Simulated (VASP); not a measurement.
Method: PBEsol GGA, VASP's PBE PAW potentials (set 64) (plane waves; VASP). For the first row: Settings: 400 eV cut-off, 7×7×7 Γ-centred mesh, tetrahedra with Blöchl corrections, potentials Ca_sv Sn_d.

| system | energy (eV/atom) |
|---|---|
| Ca$_{3}$Sn (space group Pm-3m) | -3.1449 |
| Ca (fcc) | -2.1333 |
| Sn (beta) | -4.2599 |

The references are the elements' solids at the same level; no temperature or zero-point terms are added.

Q: What is the formation energy per atom of Ca$_{3}$Sn?

A: The references average (3×(-2.1333) + 1×(-4.2599))/4 = -2.6650 eV, so the formation energy is -3.1449 − (-2.6650) = -0.480 eV/atom.
